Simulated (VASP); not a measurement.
Level of theory: PBE GGA with D3 dispersion (Becke-Johnson damping), VASP's PBE PAW potentials (set 64) (plane waves; VASP).

A VASP calculation is set up with these files.

File KPOINTS:
```
Automatic mesh
0
Gamma
5 5 5
0 0 0
```

### INCAR
```
ALGO = Normal   # blocked Davidson
ISIF = 2   # forces and stress, cell fixed
LREAL = .False.
SIGMA = 0.05   # width (eV)
LMAXMIX = 4
LCHARG = .False.
GGA = PE   # PBE
PREC = Accurate
EDIFF = 1E-7   # SCF stop (eV)
ENCUT = 520   # plane-wave cut-off (eV)
LASPH = .True.   # aspherical one-centre terms
NELM = 100   # most electronic steps
SYSTEM = BaZrO3
ISMEAR = 0   # Gaussian
LWAVE = .False.
IVDW = 12   # D3, Becke-Johnson
```

POSCAR:
```
BaZrO3
1
    4.2541625914     0.0000000000     0.0000000000
    0.0000000000     4.2541625914     0.0000000000
    0.0000000000     0.0000000000     4.2541625914
Ba Zr O
1 1 3
Direct
  0.0000000000   0.0000000000   0.0000000000
  0.5000000000   0.5000000000   0.5000000000
  0.5000000000   0.0000000000   0.5000000000
  0.0000000000   0.5000000000   0.5000000000
  0.5000000000   0.5000000000   0.0000000000
```

POTCAR, in this order: Ba_sv Zr_sv O (PBE.64 set). Program: vasp_std.

What VASP printed:

File OSZICAR:
```
       N       E                     dE             d eps       ncg     rms          rms(c)
DAV:   1     0.330011361889E+03    0.33001E+03   -0.22310E+04   480   0.163E+03
DAV:   2    -0.285211001165E+02   -0.35853E+03   -0.35263E+03   648   0.392E+02
DAV:   3    -0.489034357076E+02   -0.20382E+02   -0.20367E+02   760   0.932E+01
DAV:   4    -0.494117794403E+02   -0.50834E+00   -0.50821E+00   656   0.116E+01
DAV:   5    -0.494279014576E+02   -0.16122E-01   -0.16122E-01   704   0.137E+00    0.278E+01
DAV:   6    -0.417951869830E+02    0.76327E+01   -0.49290E+01   584   0.440E+01    0.124E+01
DAV:   7    -0.417354465844E+02    0.59740E-01   -0.37173E+00   728   0.110E+01    0.712E+00
DAV:   8    -0.417177774497E+02    0.17669E-01   -0.37686E-01   632   0.478E+00    0.715E-01
DAV:   9    -0.417176138322E+02    0.16362E-03   -0.55942E-02   728   0.140E+00    0.478E-01
DAV:  10    -0.417195634458E+02   -0.19496E-02   -0.16882E-02   680   0.114E+00    0.268E-01
DAV:  11    -0.417191100238E+02    0.45342E-03   -0.25192E-03   632   0.435E-01    0.393E-02
DAV:  12    -0.417191680105E+02   -0.57987E-04   -0.16846E-04   608   0.100E-01    0.328E-02
DAV:  13    -0.417191700106E+02   -0.20001E-05   -0.34105E-05   768   0.416E-02    0.622E-03
DAV:  14    -0.417191706842E+02   -0.67360E-06   -0.31429E-06   624   0.146E-02    0.357E-03
DAV:  15    -0.417191706535E+02    0.30750E-07   -0.51988E-07   696   0.477E-03
   1 F= -.42893698E+02 E0= -.42893698E+02  d E =-.414040E-28
```

OUTCAR:
```
------------------------ aborting loop because EDIFF is reached ----------------------------------------
 Edisp (eV)   -1.17453
  FORCE on cell =-STRESS in cart. coord.  units (eV):
  Direction    XX          YY          ZZ          XY          YZ          ZX
  --------------------------------------------------------------------------------------
  Total      -2.08679    -2.08679    -2.08679     0.00000     0.00000    -0.00000
  in kB     -43.42566   -43.42566   -43.42566     0.00000     0.00000    -0.00000
  external pressure =      -43.43 kB  Pullay stress =        0.00 kB
  volume of cell :       76.99
      direct lattice vectors                 reciprocal lattice vectors
     4.254162591  0.000000000  0.000000000     0.235063888  0.000000000  0.000000000
     0.000000000  4.254162591  0.000000000     0.000000000  0.235063888  0.000000000
     0.000000000  0.000000000  4.254162591     0.000000000  0.000000000  0.235063888
 POSITION                                       TOTAL-FORCE (eV/Angst)
 -----------------------------------------------------------------------------------
      0.00000      0.00000      0.00000         0.000000      0.000000      0.000000
      2.12708      2.12708      2.12708         0.000000      0.000000      0.000000
      2.12708      0.00000      2.12708         0.000000      0.000000      0.000000
      0.00000      2.12708      2.12708         0.000000      0.000000      0.000000
      2.12708      2.12708      0.00000         0.000000      0.000000      0.000000
 -----------------------------------------------------------------------------------
    total drift:                                0.000000     -0.000000     -0.000000
  FREE ENERGIE OF THE ION-ELECTRON SYSTEM (eV)
  ---------------------------------------------------
  free  energy   TOTEN  =       -42.8936977956 eV

  energy  without entropy=      -42.8936977956  energy(sigma->0) =      -42.89369780
```
(Selected blocks of OUTCAR.)

The compound is BaZrO3 in the cubic perovskite structure. This cell is one point of a volume scan, at 1.03 of the reference volume.
